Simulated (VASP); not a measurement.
# NbB2 (P6/mmm) in VASP: a series of runs

The runs below take NbB2 through single point, with PBEsol.

All numbers are computed with VASP 6.6.1; they aren't measurements. Logs are shortened: lines on timing, memory, paths and dates and some standing lists are left out, and cuts for length are marked.

## Step 1: The cell of the first run

The structure is hexagonal, space group P6/mmm (No. 191). Conventional cell: a = 3.114 Å, b = 3.114 Å, c = 3.299 Å, α = 90.00°, β = 90.00°, γ = 120.00°. Nb (site symmetry 6/mmm) has 12 B at 2.44 Å and 8 Nb at 3.11 to 3.30 Å within 3.3 Å. B (site symmetry -6m2) has 3 B at 1.80 Å and 6 Nb at 2.44 Å within 2.5 Å.

## Step 2: Single point, PBEsol

File INCAR:

```
ALGO     = Normal         # electronic algorithm
EDIFF    = 1E-6           # SCF threshold, eV
ENCUT    = 500            # plane-wave cutoff, eV
GGA      = PS             # functional
GGA_COMPAT= False        
ISIF     = 2              # what is computed and relaxed
ISMEAR   = 1              # smearing method
LASPH    = True           # aspherical terms in the spheres
LCHARG   = False          # write CHGCAR
LREAL    = False          # projectors in reciprocal space
LWAVE    = False          # write WAVECAR
NBANDS   = 16             # bands
NELM     = 120            # most SCF steps
PREC     = Accurate       # precision mode
SIGMA    = 0.1            # smearing width, eV
```

File KPOINTS:

```
k-points
0
Gamma
  6 6 5
```

File POSCAR:

```
NbB2
1.0
    3.1143765139      0.0000000000      0.0000000000
   -1.5571882570      2.6971291780      0.0000000000
    0.0000000000      0.0000000000      3.2988729677
Nb B
1 2
Direct
    0.0000000000      0.0000000000      0.0000000000
    0.3333333333      0.6666666667      0.5000000000
    0.6666666667      0.3333333333      0.5000000000
```

Potentials or basis: VASP PAW PBE potentials, release 64 (Nb_sv, B).

Command:

```console
$ cat potpaw_PBE.64/Nb_sv/POTCAR potpaw_PBE.64/B/POTCAR > POTCAR
$ mpirun -np 1 vasp_std > vasp.out
```

OUTCAR:

```text
EDIFF = 1E-6
   ENCUT = 500
   GGA = PS
   ISIF = 2
   ISMEAR = 1
   LASPH = True
   LREAL = False
   NELM = 120
   PREC = Accurate

 ion  position               nearest neighbor table
   1  0.000  0.000  0.000-   2 2.44   3 2.44   2 2.44   3 2.44   3 2.44   3 2.44   2 2.44   2 2.44
                             3 2.44   3 2.44   2 2.44   2 2.44
   2  0.333  0.667  0.500-   3 1.80   3 1.80   3 1.80   1 2.44   1 2.44   1 2.44   1 2.44   1 2.44
                             1 2.44
   3  0.667  0.333  0.500-   2 1.80   2 1.80   2 1.80   1 2.44   1 2.44   1 2.44   1 2.44   1 2.44
                             1 2.44

  LATTYP: Found a hexagonal cell.
 ALAT       =     3.1143765139
 C/A-ratio  =     1.0592402534

  Lattice vectors:

 A1 = (   3.1143765139,   0.0000000000,   0.0000000000)
 A2 = (  -1.5571882570,   2.6971291780,   0.0000000000)
 A3 = (   0.0000000000,   0.0000000000,   3.2988729677)

Analysis of symmetry for initial positions (statically):
=====================================================================
 Subroutine PRICEL returns:
 Original cell was already a primitive cell.

 Routine SETGRP: Setting up the symmetry group for a
 hexagonal supercell.

 Subroutine GETGRP returns: Found 24 space group operations
 (whereof 24 operations were pure point group operations)
 out of a pool of 24 trial point group operations.

The static configuration has the point symmetry D_6h.

Analysis of symmetry for dynamics (positions and initial velocities):
=====================================================================
 Subroutine PRICEL returns:
 Original cell was already a primitive cell.

 Routine SETGRP: Setting up the symmetry group for a
 hexagonal supercell.

 Subroutine GETGRP returns: Found 24 space group operations
 (whereof 24 operations were pure point group operations)
 out of a pool of 24 trial point group operations.

The dynamic configuration has the point symmetry D_6h.

 Subroutine INISYM returns: Found 24 space group operations
 (whereof 24 operations are pure point group operations),
 and found     1 'primitive' translations

----------------------------------------------------------------------------------------

                                     Primitive cell

  volume of cell :      27.7101

  direct lattice vectors                    reciprocal lattice vectors
     3.114376514  0.000000000  0.000000000     0.321091556  0.185382296  0.000000000
    -1.557188257  2.697129178  0.000000000     0.000000000  0.370764592  0.000000000
     0.000000000  0.000000000  3.298872968     0.000000000  0.000000000  0.303133831

  length of vectors
     3.114376514  3.114376514  3.298872968     0.370764592  0.370764592  0.303133831

  position of ions in fractional coordinates (direct lattice)
     0.000000000  0.000000000  0.000000000
     0.333333333  0.666666667  0.500000000
     0.666666667  0.333333333  0.500000000

  ion indices of the primitive-cell ions
   primitive index   ion index
                 1           1
                 2           2
                 3           3

----------------------------------------------------------------------------------------

 KPOINTS: k-points

Automatic generation of k-mesh.
 Grid dimensions read from file:
 generate k-points for:    6    6    5

 Generating k-lattice:

  Cartesian coordinates                     Fractional coordinates (reciprocal lattice)
     0.053515259  0.030897049  0.000000000     0.166666667  0.000000000  0.000000000
     0.000000000  0.061794099  0.000000000     0.000000000  0.166666667  0.000000000
     0.000000000  0.000000000  0.060626766     0.000000000  0.000000000  0.200000000

  Length of vectors
     0.061794099  0.061794099  0.060626766

  Shift w.r.t. Gamma in fractional coordinates (k-lattice)
     0.000000000  0.000000000  0.000000000

 Subroutine IBZKPT returns following result:
 ===========================================

 Found     21 irreducible k-points:

 Following reciprocal coordinates:
            Coordinates               Weight
  0.000000  0.000000  0.000000      1.000000
  0.166667 -0.000000  0.000000      6.000000
  0.333333  0.000000  0.000000      6.000000
  0.500000  0.000000  0.000000      3.000000
  0.166667  0.166667  0.000000      6.000000
  0.333333  0.166667  0.000000     12.000000
[... 13 lines left out ...]
  0.333333  0.166667  0.400000     24.000000
  0.333333  0.333333  0.400000      4.000000
   k-points           NKPTS =     21   k-points in BZ     NKDIM =     21   number of bands    NBANDS=     16
   number of dos      NEDOS =    301   number of ions     NIONS =      3
   total plane-waves  NPLWV =  13824
   dimension x,y,z NGX =    24 NGY =   24 NGZ =   24
   dimension x,y,z NGXF=    48 NGYF=   48 NGZF=   48
   ions per type =               1   2
   NGX,Y,Z   is equivalent  to a cutoff of  12.81, 12.81, 12.09 a.u.
   NGXF,Y,Z  is equivalent  to a cutoff of  25.62, 25.62, 24.19 a.u.
 SYSTEM =  unknown system
   PREC   = accura    normal or accurate (medium, high low for compatibility)
   ISTART =      0    job   : 0-new  1-cont  2-samecut
   ICHARG =      2    charge: 1-file 2-atom 10-const
   ISPIN  =      1    spin polarized calculation?
   LNONCOLLINEAR =      F non collinear calculations
   LSORBIT =      F    spin-orbit coupling
   LASPH  =      T    aspherical Exc in radial PAW
   ENCUT  =  500.0 eV  36.75 Ry    6.06 a.u.   5.68  5.68  6.01*2*pi/ulx,y,z
   NELM   =    120;   NELMIN=  2; NELMDL= -5     # of ELM steps
   EDIFF  = 0.1E-05   stopping-criterion for ELM
   LREAL  =      F    real-space projection
   EDIFFG = 0.1E-04   stopping-criterion for IOM
   NSW    =      0    number of steps for IOM
   IBRION =     -1    ionic relax: 0-MD 1-quasi-New 2-CG
   NFREE  =      0    steps in history (QN), initial steepest desc. (CG)
   ISIF   =      2    stress and relaxation
   ISYM   =      2    0-nonsym 1-usesym 2-fastsym
   POTIM  = 0.5000    time-step for ionic-motion
   TEBEG  =    0.0;   TEEND  =   0.0 temperature during run
   PSTRESS=    0.0 pullay stress
   NELECT =      19.0000    total number of electrons
   NUPDOWN=      -1.0000    fix difference up-down
   EMIN   =  10.00;   EMAX   =-10.00  energy-range for DOS
   EFERMI =   0.00;   METHOD = LEGACY
   ISMEAR =     1;   SIGMA  =   0.10  broadening in eV -4-tet -1-fermi 0-gaus
   EFERMI_NEDOS =   21; number of points for ismear=-14 and -15
   IALGO  =     38    algorithm
   IMIX   =      4    mixing-type and parameters
     AMIX     =   0.40;   BMIX     =  1.00
     AMIX_MAG =   1.60;   BMIX_MAG =  1.00
  volume/ion in A,a.u.               =       9.24        62.33
  Fermi-wavevector in a.u.,A,eV,Ry     =   1.443599  2.728006 28.354240  2.083978
  Thomas-Fermi vector in A             =   2.561988
   LORBIT       =      0    0 simple, 1 ext, 2 COOP (PROOUT), +10 PAW based schemes
   GGA     = PS    functional components
   LHFCALC =     F    Hartree Fock is set to
   AEXX    =    0.0000 exact exchange contribution
   IVDW    =     0    specifies the selected vdW correction
   LEPSILON=     F    determine dielectric tensor
   LRPA    =     F    only Hartree local field effects (RPA)
 non-spin polarized calculation
 Methfessel and Paxton  Order N= 1 SIGMA  =   0.10
  energy-cutoff  :      500.00
  volume of cell :       27.71
 maximum number of plane-waves:       721
 NGX is ok and might be reduce to    24
   NGX = 11   NGY = 11   NGZ = 13

 number of electron      19.0000000 magnetization

 Free energy of the ion-electron system (eV)
  ---------------------------------------------------
  ext. energy  EPLUGINS =         0.00000000
  ---------------------------------------------------
  free energy    TOTEN  =       -27.34909302 eV

  energy without entropy =      -27.34796459  energy(sigma->0) =      -27.34871687

 E-fermi :  12.5323     XC(G=0): -13.1636

 val. band max:       12.4802592634   @ k =   0.3333   0.1667   0.2000
 cond. band min:      12.5780172915   @ k =   0.1667  -0.0000   0.2000
 fundamental gap:      0.0977580281
 Fermi energy:        12.5322859065

 k-point     1 :       0.0000    0.0000    0.0000
  band No.  band energies     occupation
      1     -43.2013      2.00000
      2     -19.4051      2.00000
      3     -18.9756      2.00000
      4     -18.9756      2.00000
      5      -1.8233      2.00000
      6       8.0620      2.00000
[... 8 lines left out ...]
     15      16.6265      0.00000
     16      16.6362      0.00000

 k-point     2 :       0.1667   -0.0000    0.0000
  band No.  band energies     occupation
      1     -43.1801      2.00000
      2     -19.3741      2.00000
      3     -19.1648      2.00000
      4     -19.0184      2.00000
      5      -1.2694      2.00000
      6       6.8317      2.00000
[... 8 lines left out ...]
     15      18.5959      0.00000
     16      18.7438      0.00000

 k-point     3 :       0.3333    0.0000    0.0000
  band No.  band energies     occupation
      1     -43.1373      2.00000
      2     -19.5274      2.00000
      3     -19.3116      2.00000
      4     -19.1028      2.00000
      5       0.1977      2.00000
      6       4.6014      2.00000
[... 8 lines left out ...]
     15      19.5258      0.00000
     16      21.5202      0.00000

 k-point     4 :       0.5000    0.0000    0.0000
  band No.  band energies     occupation
      1     -43.1157      2.00000
      2     -19.7015      2.00000
      3     -19.2800      2.00000
      4     -19.1444      2.00000
      5       1.9116      2.00000
      6       2.6419      2.00000
[... 8 lines left out ...]
     15      19.6353      0.00000
     16      21.1902      0.00000

 k-point     5 :       0.1667    0.1667    0.0000
  band No.  band energies     occupation
      1     -43.1480      2.00000
      2     -19.4036      2.00000
      3     -19.3273      2.00000
      4     -19.1188      2.00000
      5      -0.2522      2.00000
      6       5.5168      2.00000
[... 8 lines left out ...]
     15      19.2014      0.00000
     16      20.3081      0.00000

 k-point     6 :       0.3333    0.1667    0.0000
  band No.  band energies     occupation
      1     -43.1158      2.00000
      2     -19.6107      2.00000
      3     -19.2801      2.00000
      4     -19.2428      2.00000
      5       1.5147      2.00000
      6       3.6889      2.00000
[... 8 lines left out ...]
     15      20.0982      0.00000
     16      21.3551      0.00000
[... 210 lines left out ...]
 k-point    18 :       0.5000    0.0000    0.4000
  band No.  band energies     occupation
      1     -43.0948      2.00000
      2     -19.6446      2.00000
      3     -19.5807      2.00000
      4     -19.1056      2.00000
      5       1.2372      2.00000
      6       3.9222      2.00000
[... 8 lines left out ...]
     15      19.0860      0.00000
     16      23.2897      0.00000

 k-point    19 :       0.1667    0.1667    0.4000
  band No.  band energies     occupation
      1     -43.1266      2.00000
      2     -19.6451      2.00000
      3     -19.3572      2.00000
      4     -19.0824      2.00000
      5       0.7364      2.00000
      6       5.6759      2.00000
[... 8 lines left out ...]
     15      20.0379      0.00000
     16      20.9746      0.00000

 k-point    20 :       0.3333    0.1667    0.4000
  band No.  band energies     occupation
      1     -43.0948      2.00000
      2     -19.5813      2.00000
      3     -19.5561      2.00000
      4     -19.2006      2.00000
      5       1.3492      2.00000
      6       3.8225      2.00000
[... 8 lines left out ...]
     15      19.9524      0.00000
     16      20.5897      0.00000

 k-point    21 :       0.3333    0.3333    0.4000
  band No.  band energies     occupation
      1     -43.0842      2.00000
      2     -19.5594      2.00000
      3     -19.4337      2.00000
      4     -19.4337      2.00000
      5       2.3798      2.00000
      6       2.3798      2.00000
[... 8 lines left out ...]
     15      18.4875      0.00000
     16      21.7280      0.00000

------------------------ aborting loop because EDIFF is reached ----------------------------------------

  FORCE on cell =-STRESS in cart. coord.  units (eV):
  Direction    XX          YY          ZZ          XY          YZ          ZX
  --------------------------------------------------------------------------------------
  -------------------------------------------------------------------------------------
  Total       -0.5708468     -0.5708468     -1.1083535      0.0000000     -0.0000000      0.0000000
  in kB      -33.0059066    -33.0059066    -64.0841180      0.0000000     -0.0000000      0.0000000
  external PRESSURE =     -43.3653104 kB  Pullay stress =       0.0000000 kB

 VOLUME and BASIS-vectors are now :
 -----------------------------------------------------------------------------
  energy-cutoff  :      500.00
  volume of cell :       27.71
      direct lattice vectors                 reciprocal lattice vectors
     3.114376514  0.000000000  0.000000000     0.321091556  0.185382296  0.000000000
    -1.557188257  2.697129178  0.000000000     0.000000000  0.370764592  0.000000000
     0.000000000  0.000000000  3.298872968     0.000000000  0.000000000  0.303133831

 POSITION                                       TOTAL-FORCE (eV/Angst)
 -----------------------------------------------------------------------------------
      0.00000      0.00000      0.00000        -0.000000     -0.000000      0.000000
     -0.00000      1.79809      1.64944        -0.000000     -0.000000      0.000000
      1.55719      0.89904      1.64944         0.000000      0.000000      0.000000
 -----------------------------------------------------------------------------------
    total drift:                               -0.000000      0.000000      0.000000

  FREE ENERGIE OF THE ION-ELECTRON SYSTEM (eV)
  ---------------------------------------------------
  free  energy   TOTEN  =       -27.3490930166 eV

  energy  without entropy=      -27.3479645855  energy(sigma->0) =      -27.34871687
```

Wall time 16 s (1 thread of Intel Xeon 8259CL, shared host); peak memory 0.14 GiB.

What came out:

| Quantity | Value |
| --- | --- |
| Free energy | -27.3491 eV |
| Pressure | -4.3 GPa |
| Band gap on the k mesh | zero (an odd number of electrons rules out a gap without spin polarisation) |

Caveat: the k points lie up to 0.39 Å⁻¹ apart, too coarse for converged energies and pressures of a metal; the PAW data sets were made with another functional, which shifts forces and pressure a little.

(Part 1 of 3 ends here.)
